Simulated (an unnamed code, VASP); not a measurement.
# SiSe2 in two plane-wave programs, part 2 of 2

One calculation is typed for both programs; each brings its own data sets. How far apart do they land? The cell is taken from a series of runs on this material, whose earlier steps may have relaxed, scaled, displaced or heated it; both programs get it as it stands.

VASP 6.6.1 and the unnamed code.

So far: The structure; the unnamed code: zone-centre phonons, PBE.

## (3) VASP: zone-centre phonons, PBE

Level of this step: PBE; plane waves and PAW (Si, Se) (VASP).

The same cell, functional, mesh and smearing now go to VASP, with its own data sets.

Lines of VASP's logs that name or quote its potential files are left out.

Input file INCAR:

```
SYSTEM = SiSe2
PREC = Accurate
ENCUT = 500
EDIFF = 1E-08
NELM = 120
ISMEAR = 1
SIGMA = 0.2
LREAL = .FALSE.
ALGO = Normal
GGA = PE
NBANDS = 14
LORBIT = 11
LWAVE = .FALSE.
LCHARG = .FALSE.
ISIF = 2
IBRION = 8
LASPH = .TRUE.
GGA_COMPAT = .FALSE.
NELMDL = -8
KPAR = 2
```

Input file POSCAR:

```
SiSe2
1.0
    3.4359137026      0.0000000000      0.0000000000
   -1.7179568513      2.9458326661      0.0000000000
    0.0000000000      0.0000000000     30.4600000000
Si Se
1 2
Direct
    0.3331297236      0.6662594473      0.3282994091
    0.6667684714      0.3335369430      0.3806765279
    0.6667684714      0.3335369430      0.2759222903
```

Input file KPOINTS:

```
Automatic mesh
0
Gamma
15 15 1
0 0 0
```

The projector-augmented-wave data sets are Si and Se (PBE family, release 64).

Started as:

```
mpirun -np 2 vasp_std
```

Numbers of over 12 decimals in the logs are rounded to 6 here.

What it wrote:

```text
[banner, memory and clock lines left out]
running    2 mpi-ranks, on    1 nodes
 distrk:  each k-point on    1 cores,    2 groups
 distr:  one band on    1 cores,    1 groups

 POSCAR found type information on POSCAR SiSe
 POSCAR found :  2 types and       3 ions
 LDA part: xc-table for (Slater+PW92), standard interpolation
 POSCAR, INCAR and KPOINTS ok, starting setup
 FFT: planning ... GRIDC
 FFT: planning ... GRID_SOFT
 FFT: planning ... GRID
 WAVECAR not read
 entering main loop
       N       E                     dE             d eps       ncg     rms          rms(c)
DAV:   1     0.120292281366E+03    0.12029E+03   -0.45318E+03  1792   0.752E+02
DAV:   2     0.172910632528E+01   -0.11856E+03   -0.10937E+03  3062   0.136E+02
DAV:   3    -0.119724990658E+02   -0.13702E+02   -0.13415E+02  2398   0.593E+01
DAV:   4    -0.123515768256E+02   -0.37908E+00   -0.37505E+00  2314   0.117E+01
DAV:   5    -0.123607046762E+02   -0.91279E-02   -0.91170E-02  2360   0.181E+00
DAV:   6    -0.123609798986E+02   -0.27522E-03   -0.27515E-03  2398   0.326E-01
DAV:   7    -0.123609915285E+02   -0.11630E-04   -0.11629E-04  2512   0.589E-02
DAV:   8    -0.123609920048E+02   -0.47631E-06   -0.47614E-06  2612   0.118E-02    0.562E+00
DAV:   9    -0.122303186228E+02    0.13067E+00   -0.13366E-01  2194   0.201E+00    0.328E+00
DAV:  10    -0.122001725721E+02    0.30146E-01   -0.12173E-01  2362   0.199E+00    0.389E-01
DAV:  11    -0.121998497805E+02    0.32279E-03   -0.11182E-02  2242   0.636E-01    0.278E-01
DAV:  12    -0.121997265315E+02    0.12325E-03   -0.71984E-04  2594   0.174E-01    0.112E-01
DAV:  13    -0.121997328922E+02   -0.63606E-05   -0.19164E-04  2604   0.839E-02    0.397E-02
DAV:  14    -0.121997575467E+02   -0.24655E-04   -0.65393E-05  2440   0.461E-02    0.177E-02
[...]
DAV:  21    -0.121999553994E+02   -0.21518E-05   -0.38924E-08  2314   0.615E-04    0.337E-04
DAV:  22    -0.121999575607E+02   -0.21613E-05   -0.43431E-08  2230   0.684E-04    0.181E-04
DAV:  23    -0.121999579912E+02   -0.43045E-06   -0.15373E-09  1906   0.205E-04    0.171E-04
DAV:  24    -0.121999587590E+02   -0.76784E-06   -0.89227E-09  1988   0.286E-04    0.621E-05
DAV:  25    -0.121999588778E+02   -0.11880E-06    0.63588E-10  1748   0.930E-05    0.732E-05
DAV:  26    -0.121999590186E+02   -0.14085E-06    0.92177E-11  1622   0.959E-05    0.119E-05
DAV:  27    -0.121999590324E+02   -0.13769E-07    0.10309E-09  1790   0.394E-05    0.565E-06
DAV:  28    -0.121999590417E+02   -0.92684E-08    0.10960E-09  1490   0.243E-05
   1 F= -.12199959E+02 E0= -.12198981E+02  d E =-.293485E-02
 Linear response reoptimize wavefunctions to high precision
DAV:   1    -0.121999590444E+02   -0.27410E-08    0.11240E-09  1640   0.144E-05
DAV:   2    -0.121999590444E+02    0.24556E-10    0.11350E-09  1790   0.538E-06
DAV:   3    -0.121999590444E+02   -0.18190E-11    0.11410E-09  1508   0.236E-06
 Linear response DOF=           6
 Linear response progress:
  Degree of freedom:   1/  6
       N       E                     dE             d eps       ncg     rms          rms(c)
RMM:   1    -0.159680613450E-01   -0.15968E-01    0.48811E-03  7443   0.799E-01
RMM:   2    -0.143378740129E-01    0.16302E-02   -0.99229E-04  5151   0.190E-01    0.693E-02
RMM:   3    -0.143161455650E-01    0.21728E-04   -0.37449E-05  5097   0.376E-02    0.408E-02
RMM:   4    -0.143106573839E-01    0.54882E-05   -0.21101E-05  5107   0.305E-02    0.441E-03
RMM:   5    -0.142900949715E-01    0.20562E-04   -0.86195E-07  5469   0.587E-03    0.164E-03
RMM:   6    -0.142811012570E-01    0.89937E-05   -0.13023E-07  5588   0.198E-03    0.572E-04
RMM:   7    -0.142817731753E-01   -0.67192E-06   -0.21878E-08  5490   0.725E-04    0.813E-05
RMM:   8    -0.142816277521E-01    0.14542E-06   -0.13897E-08  5778   0.128E-04    0.304E-05
RMM:   9    -0.142817494776E-01   -0.12173E-06   -0.88105E-09  5641   0.616E-05    0.611E-06
RMM:  10    -0.142817259544E-01    0.23523E-07   -0.65274E-09  5956   0.119E-05    0.350E-06
RMM:  11    -0.142817262824E-01   -0.32792E-09   -0.21054E-09  5548   0.921E-06    0.686E-07
 first order change of Fermi-energy   0.84137E-04
 force on displaced ion       1 direction 1 :  -3.650  -0.001   0.000
 Linear response progress:
  Degree of freedom:   2/  6
       N       E                     dE             d eps       ncg     rms          rms(c)
RMM:   1    -0.158909255505E-01   -0.15891E-01    0.45391E-03  4193   0.796E-01
RMM:   2    -0.142584651765E-01    0.16325E-02   -0.10042E-03  2910   0.191E-01    0.694E-02
RMM:   3    -0.142358251038E-01    0.22640E-04   -0.38354E-05  2881   0.376E-02    0.408E-02
RMM:   4    -0.142294842571E-01    0.63408E-05   -0.21332E-05  2918   0.305E-02    0.446E-03
RMM:   5    -0.142099741148E-01    0.19510E-04   -0.88618E-07  3102   0.581E-03    0.169E-03
RMM:   6    -0.142004542555E-01    0.95199E-05   -0.15293E-07  3147   0.209E-03    0.565E-04
RMM:   7    -0.142010938744E-01   -0.63962E-06   -0.18316E-08  3133   0.721E-04    0.880E-05
RMM:   8    -0.142009825332E-01    0.11134E-06   -0.17420E-10  3287   0.132E-04    0.311E-05
RMM:   9    -0.142011043456E-01   -0.12181E-06    0.11345E-09  3195   0.615E-05    0.696E-06
RMM:  10    -0.142010791003E-01    0.25245E-07    0.15584E-09  3327   0.127E-05    0.419E-06
RMM:  11    -0.142010782742E-01    0.82619E-09   -0.39747E-10  3172   0.128E-05    0.174E-06
 first order change of Fermi-energy   0.17585E-01
 force on displaced ion       1 direction 2 :  -0.000  -3.845   0.000
 Linear response progress:
  Degree of freedom:   3/  6
       N       E                     dE             d eps       ncg     rms          rms(c)
RMM:   1    -0.345942006702E-01   -0.34594E-01    0.78564E-02  4634   0.106E+00
RMM:   2    -0.331953058369E-01    0.13989E-02   -0.21480E-03  2975   0.313E-01    0.123E-01
RMM:   3    -0.328593666629E-01    0.33594E-03   -0.37274E-04  3250   0.766E-02    0.801E-02
RMM:   4    -0.326937343821E-01    0.16563E-03   -0.10386E-04  3022   0.478E-02    0.422E-02
RMM:   5    -0.326271617223E-01    0.66573E-04   -0.39996E-05  3175   0.342E-02    0.869E-03
RMM:   6    -0.326441600705E-01   -0.16998E-04   -0.18332E-06  3180   0.713E-03    0.387E-03
RMM:   7    -0.326599027275E-01   -0.15743E-04   -0.29470E-07  3186   0.395E-03    0.498E-04
RMM:   8    -0.326592160226E-01    0.68670E-06    0.39531E-08  3262   0.940E-04    0.344E-04
RMM:   9    -0.326588771584E-01    0.33886E-06   -0.20870E-08  3326   0.747E-04    0.921E-05
RMM:  10    -0.326590101172E-01   -0.13296E-06   -0.54699E-08  3266   0.273E-04    0.616E-05
RMM:  11    -0.326590710109E-01   -0.60894E-07   -0.62763E-08  3351   0.315E-04    0.329E-05
RMM:  12    -0.326589587873E-01    0.11222E-06   -0.78764E-08  3429   0.112E-04    0.130E-05
RMM:  13    -0.326589740969E-01   -0.15310E-07   -0.13807E-08  3425   0.605E-05    0.138E-05
RMM:  14    -0.326589645494E-01    0.95476E-08   -0.94761E-09  3380   0.319E-05    0.115E-05
 first order change of Fermi-energy  -0.39146E-05
 force on displaced ion       1 direction 3 :   0.000  -0.000 -11.010
 Linear response progress:
  Degree of freedom:   4/  6
       N       E                     dE             d eps       ncg     rms          rms(c)
RMM:   1    -0.734091197936E-01   -0.73409E-01    0.49531E-02  7439   0.157E+00
RMM:   2    -0.734870549882E-01   -0.77935E-04   -0.24711E-03  5039   0.296E-01    0.968E-02
RMM:   3    -0.737563293555E-01   -0.26927E-03   -0.11771E-04  5225   0.617E-02    0.539E-02
RMM:   4    -0.741977447231E-01   -0.44142E-03   -0.62329E-05  5249   0.439E-02    0.697E-03
RMM:   5    -0.741804374036E-01    0.17307E-04   -0.27112E-06  5565   0.939E-03    0.242E-03
RMM:   6    -0.741793889089E-01    0.10485E-05   -0.83241E-08  5753   0.188E-03    0.112E-03
RMM:   7    -0.741873580494E-01   -0.79691E-05   -0.37536E-08  5346   0.902E-04    0.235E-04
RMM:   8    -0.741889796492E-01   -0.16216E-05   -0.25599E-08  5808   0.291E-04    0.617E-05
RMM:   9    -0.741890348685E-01   -0.55219E-07    0.25483E-08  5830   0.775E-05    0.291E-05
RMM:  10    -0.741889534602E-01    0.81408E-07    0.15886E-08  5606   0.567E-05    0.993E-06
RMM:  11    -0.741890534789E-01   -0.10002E-06    0.81557E-09  6003   0.138E-05    0.401E-06
RMM:  12    -0.741890785623E-01   -0.25083E-07    0.13903E-08  5384   0.876E-06    0.564E-07
RMM:  13    -0.741890771336E-01    0.14287E-08    0.98689E-09  4719   0.233E-06    0.253E-07
 first order change of Fermi-energy  -0.63464E-04
 force on displaced ion       2 direction 1 :   0.658   0.000   0.001
 Linear response progress:
  Degree of freedom:   5/  6
       N       E                     dE             d eps       ncg     rms          rms(c)
RMM:   1    -0.732871431319E-01   -0.73287E-01    0.47232E-02  4187   0.157E+00
RMM:   2    -0.731970972343E-01    0.90046E-04   -0.24634E-03  2855   0.298E-01    0.962E-02
RMM:   3    -0.734664599983E-01   -0.26936E-03   -0.11413E-04  2954   0.612E-02    0.537E-02
RMM:   4    -0.739081664558E-01   -0.44171E-03   -0.62280E-05  2984   0.436E-02    0.694E-03
RMM:   5    -0.738927236682E-01    0.15443E-04   -0.28756E-06  3184   0.899E-03    0.297E-03
RMM:   6    -0.738890217843E-01    0.37019E-05   -0.11769E-07  3225   0.237E-03    0.134E-03
RMM:   7    -0.738946469083E-01   -0.56251E-05   -0.16613E-08  3209   0.904E-04    0.372E-04
RMM:   8    -0.738986576493E-01   -0.40107E-05    0.26064E-09  3047   0.442E-04    0.866E-05
RMM:   9    -0.738990103439E-01   -0.35269E-06   -0.84198E-10  3322   0.150E-04    0.308E-05
RMM:  10    -0.738988883557E-01    0.12199E-06   -0.85065E-09  3280   0.536E-05    0.875E-06
RMM:  11    -0.738989689883E-01   -0.80633E-07   -0.91885E-09  3360   0.142E-05    0.437E-06
RMM:  12    -0.738989902360E-01   -0.21248E-07    0.33568E-09  3261   0.984E-06    0.124E-06
RMM:  13    -0.738989941292E-01   -0.38931E-08   -0.74232E-10  2999   0.467E-06    0.979E-07
 first order change of Fermi-energy  -0.89429E-02
 force on displaced ion       2 direction 2 :  -0.000   0.562  -0.044
 Linear response progress:
  Degree of freedom:   6/  6
       N       E                     dE             d eps       ncg     rms          rms(c)
RMM:   1    -0.126589784560E+00   -0.12659E+00    0.60928E-02  3977   0.159E+00
RMM:   2    -0.124312532608E+00    0.22773E-02   -0.32263E-03  2908   0.336E-01    0.113E-01
RMM:   3    -0.124170678492E+00    0.14185E-03   -0.22138E-04  3191   0.773E-02    0.622E-02
RMM:   4    -0.124132991017E+00    0.37687E-04   -0.73998E-05  3097   0.390E-02    0.354E-02
RMM:   5    -0.124156117171E+00   -0.23126E-04   -0.19160E-05  3196   0.234E-02    0.758E-03
RMM:   6    -0.124171766551E+00   -0.15649E-04   -0.66265E-07  3221   0.456E-03    0.228E-03
RMM:   7    -0.124175316898E+00   -0.35503E-05   -0.20799E-07  3227   0.221E-03    0.670E-04
RMM:   8    -0.124176787451E+00   -0.14706E-05   -0.49731E-08  3235   0.908E-04    0.339E-04
RMM:   9    -0.124179847507E+00   -0.30601E-05   -0.68873E-08  3351   0.863E-04    0.183E-04
RMM:  10    -0.124182979333E+00   -0.31318E-05   -0.10317E-07  3298   0.818E-04    0.869E-05
RMM:  11    -0.124183627984E+00   -0.64865E-06   -0.27717E-08  3481   0.348E-04    0.557E-05
RMM:  12    -0.124183793451E+00   -0.16547E-06    0.57664E-09  3495   0.244E-04    0.267E-05
RMM:  13    -0.124183860818E+00   -0.67367E-07   -0.45586E-08  3486   0.149E-04    0.131E-05
RMM:  14    -0.124183900903E+00   -0.40085E-07   -0.27780E-09  3500   0.825E-05    0.846E-06
RMM:  15    -0.124183953490E+00   -0.52587E-07   -0.76044E-08  3532   0.685E-05    0.368E-06
RMM:  16    -0.124183970646E+00   -0.17156E-07   -0.64906E-08  3398   0.247E-05    0.292E-06
RMM:  17    -0.124183972841E+00   -0.21951E-08   -0.34405E-08  3241   0.166E-05    0.149E-06
 first order change of Fermi-energy  -0.71991E-01
 force on displaced ion       2 direction 3 :   0.000  -0.049  -9.350
 Linear response finished
```

OUTCAR, selected parts (step 3):

```text
ion  position               nearest neighbor table
   1  0.333  0.666  0.328-   3 2.53   2 2.53   3 2.54   2 2.54   3 2.54   2 2.54
   2  0.667  0.334  0.381-   1 2.53   1 2.54   1 2.54
   3  0.667  0.334  0.276-   1 2.53   1 2.54   1 2.54

  LATTYP: Found a base centered orthorhombic cell.
 ALAT       =     3.4359137026
 B/A-ratio  =     1.7147302995
 C/A-ratio  =     8.8651819098

 Subroutine GETGRP returns: Found  4 space group operations
 (whereof  2 operations were pure point group operations)

The static configuration has the point symmetry C_1h.
 The point group associated with its full space group is C_2v.

 Found     64 irreducible k-points:

   k-points           NKPTS =     64   k-points in BZ     NKDIM =     64   number of bands    NBANDS=     14

   dimension x,y,z NGX =    28 NGY =   28 NGZ =  224
   dimension x,y,z NGXF=    56 NGYF=   56 NGZF=  448

   ENCUT  =  500.0 eV  36.75 Ry    6.06 a.u.   6.26  6.22 55.54*2*pi/ulx,y,z

   NELECT =      16.0000    total number of electrons

 k-points in reciprocal lattice and weights: Automatic mesh
   0.00000000  0.00000000  0.00000000       0.004
   0.06666667 -0.00000000  0.00000000       0.018
   0.13333333  0.00000000  0.00000000       0.018
   0.20000000  0.00000000  0.00000000       0.018
   0.26666667  0.00000000  0.00000000       0.018
   0.33333333  0.00000000  0.00000000       0.018
   0.40000000  0.00000000  0.00000000       0.018
   0.46666667  0.00000000  0.00000000       0.018
   0.00000000  0.06666667  0.00000000       0.009
[...]
0.00000000  0.46666667  0.00000000       0.009
   0.06666667  0.46666667  0.00000000       0.009

 average (electrostatic) potential at core
       1 -93.7893       2 -61.4773       3 -61.4773

  Total        0.1789798      0.5870280      0.0617902      0.0000000      0.0000000      0.0000000
  in kB        0.9301100      3.0506277      0.3211070      0.0000000      0.0000000      0.0000000
  external PRESSURE =       1.4339483 kB  Pullay stress =       0.0000000 kB

  energy-cutoff  :      500.00
  volume of cell :      308.30
      direct lattice vectors                 reciprocal lattice vectors
     3.435913703  0.000000000  0.000000000     0.291043398  0.169731297  0.000000000
    -1.717956851  2.945832666  0.000000000     0.000000000  0.339462595  0.000000000
     0.000000000  0.000000000 30.460000000     0.000000000  0.000000000  0.032829941

 POSITION                                       TOTAL-FORCE (eV/Angst)
 -----------------------------------------------------------------------------------
     -0.00000      1.96269     10.00000        -0.000000     -0.000421      0.000000
      1.71796      0.98254     11.59541         0.000000      0.000210      0.020896
      1.71796      0.98254      8.40459         0.000000      0.000210     -0.020896
 -----------------------------------------------------------------------------------
    total drift:                                0.000000     -0.000003     -0.000001

 Eigenvectors and eigenvalues of the dynamical matrix
 ----------------------------------------------------

   1 f  =   10.622931 THz    66.745846 2PiTHz  354.342847 cm-1    43.932894 meV
             X         Y         Z           dx          dy          dz
     -0.000000  1.962689 10.000000     0.000000    0.000000    0.921436
      1.717957  0.982544 11.595407    -0.000000   -0.001088   -0.274730
      1.717957  0.982544  8.404593    -0.000000    0.001088   -0.274730

   2 f  =    6.406228 THz    40.251519 2PiTHz  213.688773 cm-1    26.494019 meV
             X         Y         Z           dx          dy          dz
     -0.000000  1.962689 10.000000    -0.000000    0.298889   -0.000000
      1.717957  0.982544 11.595407     0.000000   -0.088996   -0.668889
      1.717957  0.982544  8.404593     0.000000   -0.088996    0.668889

   3 f  =    6.262278 THz    39.347055 2PiTHz  208.887117 cm-1    25.898690 meV
             X         Y         Z           dx          dy          dz
     -0.000000  1.962689 10.000000    -0.000000    0.871599    0.000000
      1.717957  0.982544 11.595407     0.000000   -0.259943    0.229320
      1.717957  0.982544  8.404593     0.000000   -0.259943   -0.229320

   4 f  =    6.116655 THz    38.432077 2PiTHz  204.029648 cm-1    25.296441 meV
             X         Y         Z           dx          dy          dz
     -0.000000  1.962689 10.000000    -0.921360   -0.000000    0.000000
      1.717957  0.982544 11.595407     0.274859    0.000000   -0.000000
      1.717957  0.982544  8.404593     0.274859    0.000000    0.000000

   5 f  =    0.000830 THz     0.005213 2PiTHz    0.027676 cm-1     0.003431 meV
             X         Y         Z           dx          dy          dz
     -0.000000  1.962689 10.000000    -0.000000    0.000000   -0.388528
      1.717957  0.982544 11.595407    -0.000000   -0.000229   -0.651554
      1.717957  0.982544  8.404593    -0.000000    0.000229   -0.651554

   6 f/i=    0.000895 THz     0.005621 2PiTHz    0.029840 cm-1     0.003700 meV
             X         Y         Z           dx          dy          dz
     -0.000000  1.962689 10.000000     0.388710   -0.000000   -0.000000
      1.717957  0.982544 11.595407     0.651500   -0.000000   -0.000000
      1.717957  0.982544  8.404593     0.651500   -0.000000   -0.000000

   7 f/i=    0.001133 THz     0.007121 2PiTHz    0.037805 cm-1     0.004687 meV
             X         Y         Z           dx          dy          dz
     -0.000000  1.962689 10.000000     0.000000    0.388563    0.000000
      1.717957  0.982544 11.595407     0.000000    0.651544    0.000125
      1.717957  0.982544  8.404593     0.000000    0.651544   -0.000125

   8 f/i=    3.070753 THz    19.294112 2PiTHz  102.429303 cm-1    12.699609 meV
             X         Y         Z           dx          dy          dz
     -0.000000  1.962689 10.000000    -0.000000    0.000000   -0.001292
      1.717957  0.982544 11.595407    -0.000000   -0.707106    0.000634
      1.717957  0.982544  8.404593     0.000000    0.707106    0.000634

   9 f/i=    3.118221 THz    19.592358 2PiTHz  104.012645 cm-1    12.895919 meV
             X         Y         Z           dx          dy          dz
     -0.000000  1.962689 10.000000     0.000000    0.000000    0.000000
      1.717957  0.982544 11.595407     0.707107   -0.000000    0.000000
      1.717957  0.982544  8.404593    -0.707107    0.000000    0.000000

 ELASTIC MODULI CONTR FROM IONIC RELAXATION (kBar)
 Direction    XX          YY          ZZ          XY          YZ          ZX
 --------------------------------------------------------------------------------
 XX          -9.2009     -8.6870    -56.0647     -0.0000      0.0000     -0.0000
 YY          -8.6870     -9.6985    -56.2072      0.0000      0.0000     -0.0000
 ZZ         -56.0647    -56.2072   -348.7838     -0.0000      0.0000     -0.0000
 XY          -0.0000      0.0000     -0.0000     -0.0866     -0.0000      0.0000
 YZ           0.0000      0.0000      0.0000     -0.0000     -0.0018     -0.0000
 ZX          -0.0000     -0.0000     -0.0000      0.0000     -0.0000      0.0000
 --------------------------------------------------------------------------------
```

## (4) Differences

Known differences besides the potentials themselves: the unnamed code cuts the interaction across the vacuum, VASP repeats the sheet without a dipole correction; the data sets hold 36 valence electrons in the unnamed code (on its PAW soft_1 files) and 16 in VASP; the cutoff is 420 eV in the unnamed code and 500 eV in VASP. Total energies have different zeros and are not compared.

Both answers:

```tsv
quantity	unnamed code	VASP	difference
optical mode 1 (imaginary, printed as negative) (cm⁻¹)	-104.0	-104.0	0.0
optical mode 2 (imaginary, printed as negative) (cm⁻¹)	-102.4	-102.4	0.0
optical mode 3 (cm⁻¹)	203.1	204.0	-0.47 %
optical mode 4 (cm⁻¹)	208.0	208.9	-0.43 %
optical mode 5 (cm⁻¹)	213.0	213.7	-0.31 %
optical mode 6 (cm⁻¹)	354.4	354.3	+0.01 %
```

Modes are paired by rising frequency, not by their patterns, so a pair may set unlike modes beside each other; they are those without the splitting of longitudinal modes. Where the cell holds vacuum, a pressure given here is an average over it and none of the material.

## (5) What came out

```
r.m.s. difference of the optical zone-centre modes, each program's sorted by frequency (zone-centre phonons, PBE) : 0.60 cm⁻¹
```

The r.m.s. difference of the optical zone-centre modes, each program's sorted by frequency is 0.60 cm⁻¹ (zone-centre phonons, PBE). The data sets hold unlike numbers of valence electrons (36 in the unnamed code and 16 in VASP), so part of the differences may come from the potentials. Such differences can come from data sets, numerical settings and the points named under the comparisons, not from the functional's error against experiment.

[Lines on the potential files, build, host, timing and source positions are cut from VASP's logs without a mark.]

[Logs are printed without paths, hosts, clocks, repeated set-up lines and the standing remarks that a program may print on its own settings, such as how far it seeks lower states.]

[Hosts, paths, dates, database ids (printed as entryN), source tags and the programs' standing remarks are cut or masked in the printed files.]

[VASP runs that did not converge can be left out without a line of their own.]
